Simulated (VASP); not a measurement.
Output of a VASP run:

**OSZICAR**
```
       N       E                     dE             d eps       ncg     rms          rms(c)
DAV:   1     0.161996332264E+03    0.16200E+03   -0.11568E+04   816   0.128E+03
DAV:   2     0.196623381733E+01   -0.16003E+03   -0.15678E+03  1002   0.278E+02
DAV:   3    -0.734136079154E+01   -0.93076E+01   -0.92868E+01   952   0.686E+01
DAV:   4    -0.748145644979E+01   -0.14010E+00   -0.14008E+00  1229   0.782E+00
DAV:   5    -0.748269268036E+01   -0.12362E-02   -0.12362E-02  1063   0.592E-01    0.767E+00
DAV:   6    -0.720482916724E+01    0.27786E+00   -0.64425E-01   882   0.930E+00    0.607E+00
DAV:   7    -0.717730518085E+01    0.27524E-01   -0.22301E-01   935   0.329E+00    0.188E+00
DAV:   8    -0.717429685661E+01    0.30083E-02   -0.35454E-02   874   0.228E+00    0.435E-01
DAV:   9    -0.717404535995E+01    0.25150E-03   -0.24893E-03   957   0.584E-01    0.144E-01
DAV:  10    -0.717402705028E+01    0.18310E-04   -0.21550E-04   960   0.120E-01    0.373E-02
DAV:  11    -0.717402814799E+01   -0.10977E-05   -0.11584E-05   993   0.308E-02    0.138E-02
DAV:  12    -0.717402828117E+01   -0.13318E-06   -0.99039E-07   598   0.109E-02
   1 F= -.71740283E+01 E0= -.71740283E+01  d E =-.717403E+01
```

### OUTCAR
```
------------------------ aborting loop because EDIFF is reached ----------------------------------------
  FORCE on cell =-STRESS in cart. coord.  units (eV):
  Direction    XX          YY          ZZ          XY          YZ          ZX
  --------------------------------------------------------------------------------------
  Total       -0.0381614     -0.0381615     -0.0460927     -0.0000000      0.0000000      0.0000000
  in kB       -0.6087985     -0.6087986     -0.7353274     -0.0000000      0.0000000      0.0000000
  external PRESSURE =      -0.6509749 kB  Pullay stress =       0.0000000 kB
  volume of cell :      100.43
      direct lattice vectors                 reciprocal lattice vectors
     2.087226981 -3.615183452  0.000000000     0.239552289 -0.138305568  0.000000000
     2.087226981  3.615183452  0.000000000     0.239552289  0.138305568  0.000000000
     0.000000000  0.000000000  6.654750507     0.000000000  0.000000000  0.150268594
  FREE ENERGIE OF THE ION-ELECTRON SYSTEM (eV)
  ---------------------------------------------------
  free  energy   TOTEN  =        -7.1740282812 eV

  energy  without entropy=       -7.1740282812  energy(sigma->0) =       -7.17402828

 reached required accuracy - stopping structural energy minimisation
```
(Selected blocks of OUTCAR.)

### POSCAR
```
CdI2
1
    2.0872269807    -3.6151834520     0.0000000000
    2.0872269807     3.6151834520     0.0000000000
   -0.0000000000     0.0000000000     6.6547505066
Cd I
1 2
Direct
  0.0000000000   0.0000000000   0.0000000000
  0.3333330000   0.6666670000   0.2548658631
  0.6666670000   0.3333330000   0.7451341369
```

**Question.** Reconstruct the remaining input files.

**Answer.** This is not unique; one that fits is the input of the run itself, LDA (Ceperley-Alder, Perdew-Zunger), plane waves, VASP's LDA PAW potentials (set 64).

KPOINTS:
```
K-points
0
Gamma
  6 6 4
```

INCAR:
```
# general
SYSTEM  = CdI2
PREC    = Accurate
ENCUT   = 500
LREAL   = .False.
LASPH   = .True.

# electronic loop
EDIFF   = 1E-6
NELM    = 100
ALGO    = Normal
LMAXMIX = 4

# smearing
ISMEAR  = 0
SIGMA   = 0.05

# ions
IBRION  = 2
NSW     = 40
ISIF    = 3
EDIFFG  = -0.02

# output
LWAVE   = .False.
LCHARG  = .False.
```

POTCAR, in this order: Cd I (LDA.64 set). Program: vasp_std.

The compound is CdI2 in the 1T layered structure. It was relaxed first, which changed the volume by -6 %.
